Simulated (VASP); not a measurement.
All values below come from LDA (Ceperley-Alder, Perdew-Zunger), VASP's LDA PAW potentials (set 64) (plane waves; VASP 6.6.1).

Input for VASP

KPOINTS:
```
Automatic
0
G
 3 3 3
0 0 0
```

INCAR:
```
ISMEAR  =  1   ! Methfessel-Paxton
ALGO  =  Normal
SIGMA  =  0.1
POTIM  =  0.015   ! step
NSW  =  1   ! most ionic steps
PREC  =  Accurate
EDIFF  =  1E-7   ! SCF stop (eV)
LREAL  =  .False.
NELM  =  100
ENCUT  =  400   ! plane-wave cut-off (eV)
SYSTEM  =  Ta
ISIF  =  2
LWAVE  =  .False.
NFREE  =  2
LASPH  =  .True.   ! aspherical one-centre terms
IBRION  =  6
LCHARG  =  .False.
LMAXMIX  =  6   ! l cut-off of mixed one-centre charges
LPHON_DISPERSION  =  .True.
```

**POSCAR**
```
Ta
1
   -6.6054992812     6.6054992812     6.6054992812
    6.6054992812    -6.6054992812     6.6054992812
    6.6054992812     6.6054992812    -6.6054992812
Ta
64
Direct
  0.0000000000   0.0000000000   0.0000000000
  0.0000000000   0.0000000000   0.2500000000
  0.0000000000   0.0000000000   0.5000000000
  0.0000000000   0.0000000000   0.7500000000
  0.0000000000   0.2500000000   0.0000000000
  0.0000000000   0.2500000000   0.2500000000
  0.0000000000   0.2500000000   0.5000000000
  0.0000000000   0.2500000000   0.7500000000
  0.0000000000   0.5000000000   0.0000000000
  0.0000000000   0.5000000000   0.2500000000
  0.0000000000   0.5000000000   0.5000000000
  0.0000000000   0.5000000000   0.7500000000
  0.0000000000   0.7500000000   0.0000000000
  0.0000000000   0.7500000000   0.2500000000
  0.0000000000   0.7500000000   0.5000000000
  0.0000000000   0.7500000000   0.7500000000
  0.2500000000   0.0000000000   0.0000000000
  0.2500000000   0.0000000000   0.2500000000
  0.2500000000   0.0000000000   0.5000000000
  0.2500000000   0.0000000000   0.7500000000
  0.2500000000   0.2500000000   0.0000000000
  0.2500000000   0.2500000000   0.2500000000
  0.2500000000   0.2500000000   0.5000000000
  0.2500000000   0.2500000000   0.7500000000
  0.2500000000   0.5000000000   0.0000000000
  0.2500000000   0.5000000000   0.2500000000
  0.2500000000   0.5000000000   0.5000000000
  0.2500000000   0.5000000000   0.7500000000
  0.2500000000   0.7500000000   0.0000000000
  0.2500000000   0.7500000000   0.2500000000
  0.2500000000   0.7500000000   0.5000000000
  0.2500000000   0.7500000000   0.7500000000
  0.5000000000   0.0000000000   0.0000000000
  0.5000000000   0.0000000000   0.2500000000
  0.5000000000   0.0000000000   0.5000000000
  0.5000000000   0.0000000000   0.7500000000
  0.5000000000   0.2500000000   0.0000000000
  0.5000000000   0.2500000000   0.2500000000
  0.5000000000   0.2500000000   0.5000000000
  0.5000000000   0.2500000000   0.7500000000
  0.5000000000   0.5000000000   0.0000000000
  0.5000000000   0.5000000000   0.2500000000
  0.5000000000   0.5000000000   0.5000000000
  0.5000000000   0.5000000000   0.7500000000
  0.5000000000   0.7500000000   0.0000000000
  0.5000000000   0.7500000000   0.2500000000
  0.5000000000   0.7500000000   0.5000000000
  0.5000000000   0.7500000000   0.7500000000
  0.7500000000   0.0000000000   0.0000000000
  0.7500000000   0.0000000000   0.2500000000
  0.7500000000   0.0000000000   0.5000000000
  0.7500000000   0.0000000000   0.7500000000
  0.7500000000   0.2500000000   0.0000000000
  0.7500000000   0.2500000000   0.2500000000
  0.7500000000   0.2500000000   0.5000000000
  0.7500000000   0.2500000000   0.7500000000
  0.7500000000   0.5000000000   0.0000000000
  0.7500000000   0.5000000000   0.2500000000
  0.7500000000   0.5000000000   0.5000000000
  0.7500000000   0.5000000000   0.7500000000
  0.7500000000   0.7500000000   0.0000000000
  0.7500000000   0.7500000000   0.2500000000
  0.7500000000   0.7500000000   0.5000000000
  0.7500000000   0.7500000000   0.7500000000
```

File QPOINTS:
```
k-points along high-symmetry lines
13
Line-mode
Cartesian
  0.000000   0.000000   0.000000 ! GAMMA
  0.000000   0.302778   0.000000 ! H

  0.000000   0.302778   0.000000 ! H
  0.151389   0.151389   0.000000 ! N

  0.151389   0.151389   0.000000 ! N
  0.000000   0.000000   0.000000 ! GAMMA

  0.000000   0.000000   0.000000 ! GAMMA
  0.151389   0.151389   0.151389 ! P

  0.151389   0.151389   0.151389 ! P
  0.000000   0.302778   0.000000 ! H

  0.151389   0.151389   0.151389 ! P
  0.151389   0.151389   0.000000 ! N
```

POTCAR, in this order: Ta_pv (LDA.64 set). Program: vasp_std.

The run wrote:

**OSZICAR**
```
       N       E                     dE             d eps       ncg     rms          rms(c)
DAV:   1     0.717220287935E+04    0.71722E+04   -0.33201E+05  3408   0.145E+03
DAV:   2    -0.368210128974E+03   -0.75404E+04   -0.73154E+04  3464   0.485E+02
DAV:   3    -0.827125759993E+03   -0.45892E+03   -0.42691E+03  4192   0.101E+02
DAV:   4    -0.849640099601E+03   -0.22514E+02   -0.21033E+02  3920   0.177E+01
DAV:   5    -0.850708556507E+03   -0.10685E+01   -0.10592E+01  4288   0.319E+00    0.108E+02
DAV:   6    -0.826527941656E+03    0.24181E+02   -0.28362E+01  3736   0.103E+01    0.518E+01
DAV:   7    -0.819718018456E+03    0.68099E+01   -0.21847E+01  3816   0.842E+00    0.266E+00
DAV:   8    -0.819605326591E+03    0.11269E+00   -0.49314E-01  4008   0.137E+00    0.545E-01
DAV:   9    -0.819605548111E+03   -0.22152E-03   -0.14447E-02  4136   0.166E-01    0.225E-01
DAV:  10    -0.819605510183E+03    0.37928E-04   -0.61025E-04  4112   0.462E-02    0.374E-02
DAV:  11    -0.819605512952E+03   -0.27685E-05   -0.17417E-05  4144   0.673E-03    0.326E-03
DAV:  12    -0.819605512947E+03    0.47585E-08   -0.70090E-07  3304   0.116E-03
   1 F= -.81960551E+03 E0= -.81960996E+03  d E =0.133391E-01
 Found     1 degrees of freedom:
       N       E                     dE             d eps       ncg     rms          rms(c)
DAV:   1    -0.819599488383E+03    0.60246E-02   -0.95579E-01  5296   0.190E+00    0.161E-01
DAV:   2    -0.819604592382E+03   -0.51040E-02   -0.56917E-02  5368   0.461E-01    0.872E-02
DAV:   3    -0.819604555233E+03    0.37150E-04   -0.21443E-03  6304   0.124E-01    0.692E-02
DAV:   4    -0.819604490446E+03    0.64787E-04   -0.28010E-04  5776   0.482E-02    0.347E-02
DAV:   5    -0.819604487308E+03    0.31378E-05   -0.99228E-05  6040   0.232E-02    0.174E-02
DAV:   6    -0.819604484255E+03    0.30526E-05   -0.25555E-05  6008   0.145E-02    0.877E-03
DAV:   7    -0.819604483994E+03    0.26111E-06   -0.45797E-06  6192   0.556E-03    0.418E-03
DAV:   8    -0.819604483750E+03    0.24392E-06   -0.16382E-06  6160   0.358E-03    0.138E-03
DAV:   9    -0.819604483730E+03    0.20111E-07   -0.26527E-07  4008   0.150E-03
   2 F= -.81960448E+03 E0= -.81960890E+03  d E =0.132455E-01
       N       E                     dE             d eps       ncg     rms          rms(c)
DAV:   1    -0.819589215946E+03    0.15268E-01   -0.29707E+00  5118   0.300E+00    0.306E-01
DAV:   2    -0.819605013839E+03   -0.15798E-01   -0.17745E-01  5290   0.823E-01    0.169E-01
DAV:   3    -0.819604709692E+03    0.30415E-03   -0.74879E-03  6296   0.241E-01    0.133E-01
DAV:   4    -0.819604514401E+03    0.19529E-03   -0.10663E-03  5832   0.939E-02    0.653E-02
DAV:   5    -0.819604494059E+03    0.20341E-04   -0.32778E-04  6056   0.476E-02    0.316E-02
DAV:   6    -0.819604485420E+03    0.86391E-05   -0.76423E-05  5992   0.243E-02    0.156E-02
DAV:   7    -0.819604484444E+03    0.97584E-06   -0.15902E-05  6232   0.107E-02    0.757E-03
DAV:   8    -0.819604483949E+03    0.49517E-06   -0.49494E-06  6176   0.656E-03    0.330E-03
DAV:   9    -0.819604483768E+03    0.18117E-06   -0.13767E-06  5776   0.360E-03    0.174E-03
DAV:  10    -0.819604483735E+03    0.33251E-07   -0.35006E-07  4480   0.174E-03
   3 F= -.81960448E+03 E0= -.81960890E+03  d E =0.132455E-01
```

OUTCAR:
```
------------------------ aborting loop because EDIFF is reached ----------------------------------------
  FORCE on cell =-STRESS in cart. coord.  units (eV):
  Direction    XX          YY          ZZ          XY          YZ          ZX
  --------------------------------------------------------------------------------------
  Total      -70.7242222    -70.7235135    -70.7235135      0.0000000      0.0000000      0.0000000
  in kB      -98.2882997    -98.2873147    -98.2873147      0.0000000      0.0000000      0.0000000
  external PRESSURE =     -98.2876430 kB  Pullay stress =       0.0000000 kB
  volume of cell :     1152.86
      direct lattice vectors                 reciprocal lattice vectors
    -6.605499281  6.605499281  6.605499281     0.000000000  0.075694505  0.075694505
     6.605499281 -6.605499281  6.605499281     0.075694505  0.000000000  0.075694505
     6.605499281  6.605499281 -6.605499281     0.075694505  0.075694505  0.000000000
 POSITION                                       TOTAL-FORCE (eV/Angst)
 -----------------------------------------------------------------------------------
     -0.01500      0.00000      0.00000         0.137476     -0.000000      0.000000
      1.65137      1.65137     -1.65137        -0.015298     -0.009018      0.009018
      3.30275      3.30275     -3.30275         0.002571      0.004404     -0.004404
      4.95412      4.95412     -4.95412        -0.015782     -0.009718      0.009718
      1.65137     -1.65137      1.65137        -0.015298      0.009018     -0.009018
      3.30275      0.00000      0.00000        -0.011155     -0.000000      0.000000
      4.95412      1.65137     -1.65137        -0.003158     -0.001291      0.001291
      6.60550      3.30275     -3.30275         0.006732      0.000017     -0.000017
      3.30275     -3.30275      3.30275         0.002571     -0.004404      0.004404
      4.95412     -1.65137      1.65137        -0.003158      0.001291     -0.001291
      6.60550      0.00000      0.00000         0.010075     -0.000000      0.000000
      8.25687      1.65137     -1.65137        -0.003231      0.001273     -0.001273
      4.95412     -4.95412      4.95412        -0.015782      0.009718     -0.009718
      6.60550     -3.30275      3.30275         0.006732     -0.000017      0.000017
      8.25687     -1.65137      1.65137        -0.003231     -0.001273      0.001273
      9.90825      0.00000      0.00000        -0.011803     -0.000000      0.000000
     -1.65137      1.65137      1.65137        -0.015782      0.009718      0.009718
      0.00000      3.30275      0.00000        -0.000468     -0.000006      0.000000
      1.65137      4.95412     -1.65137         0.001086     -0.001232     -0.000746
      3.30275      6.60550     -3.30275        -0.002444     -0.000000      0.002221
      0.00000      0.00000      3.30275        -0.000468     -0.000000     -0.000006
      1.65137      1.65137      1.65137        -0.015298     -0.009018     -0.009018
      3.30275      3.30275      0.00000        -0.002364     -0.002138      0.000000
      4.95412      4.95412     -1.65137         0.001113      0.000841      0.001333
      1.65137     -1.65137      4.95412         0.001086     -0.000746     -0.001232
      3.30275      0.00000      3.30275        -0.002364     -0.000000     -0.002138
      4.95412      1.65137      1.65137        -0.003158     -0.001291     -0.001291
      6.60550      3.30275      0.00000        -0.001068      0.000016      0.000000
      3.30275     -3.30275      6.60550        -0.002444      0.002221     -0.000000
      4.95412     -1.65137      4.95412         0.001113      0.001333      0.000841
      6.60550      0.00000      3.30275        -0.001068     -0.000000      0.000016
      8.25687      1.65137      1.65137        -0.003231      0.001273      0.001273
     -3.30275      3.30275      3.30275         0.002571     -0.004404     -0.004404
     -1.65137      4.95412      1.65137         0.001113      0.001333     -0.000841
      0.00000      6.60550      0.00000         0.001007     -0.000000      0.000000
      1.65137      8.25687     -1.65137         0.001086      0.001232     -0.000746
     -1.65137      1.65137      4.95412         0.001113     -0.000841      0.001333
      0.00000      3.30275      3.30275         0.006732     -0.000017     -0.000017
      1.65137      4.95412      1.65137         0.001086     -0.001232      0.000746
      3.30275      6.60550      0.00000        -0.003081     -0.000000      0.000000
      0.00000      0.00000      6.60550         0.001007     -0.000000      0.000000
      1.65137      1.65137      4.95412         0.001086      0.000746     -0.001232
      3.30275      3.30275      3.30275         0.002571      0.004404      0.004404
      4.95412      4.95412      1.65137         0.001113      0.000841     -0.001333
      1.65137     -1.65137      8.25687         0.001086     -0.000746      0.001232
      3.30275      0.00000      6.60550        -0.003081      0.000000     -0.000000
      4.95412      1.65137      4.95412         0.001113     -0.001333      0.000841
      6.60550      3.30275      3.30275         0.006732      0.000017      0.000017
     -4.95412      4.95412      4.95412        -0.015298      0.009018      0.009018
     -3.30275      6.60550      3.30275        -0.002364     -0.000000      0.002138
     -1.65137      8.25687      1.65137         0.001113     -0.001333     -0.000841
      0.00000      9.90825      0.00000        -0.000468      0.000006      0.000000
     -3.30275      3.30275      6.60550        -0.002364      0.002138     -0.000000
     -1.65137      4.95412      4.95412        -0.003158      0.001291      0.001291
      0.00000      6.60550      3.30275        -0.001068     -0.000000     -0.000016
      1.65137      8.25687      1.65137         0.001086      0.001232      0.000746
     -1.65137      1.65137      8.25687         0.001113     -0.000841     -0.001333
      0.00000      3.30275      6.60550        -0.001068     -0.000016      0.000000
      1.65137      4.95412      4.95412        -0.003231     -0.001273     -0.001273
      3.30275      6.60550      3.30275        -0.002444     -0.000000     -0.002221
      0.00000      0.00000      9.90825        -0.000468     -0.000000      0.000006
      1.65137      1.65137      8.25687         0.001086      0.000746      0.001232
      3.30275      3.30275      6.60550        -0.002444     -0.002221      0.000000
      4.95412      4.95412      4.95412        -0.015782     -0.009718     -0.009718
 -----------------------------------------------------------------------------------
    total drift:                                0.000084     -0.000000     -0.000000
  FREE ENERGIE OF THE ION-ELECTRON SYSTEM (eV)
  ---------------------------------------------------
  free  energy   TOTEN  =      -819.6044837348 eV

  energy  without entropy=     -819.6177292620  energy(sigma->0) =     -819.60889891
```
(Selected blocks of OUTCAR.)

The cell is a supercell, built from Ta (bcc).
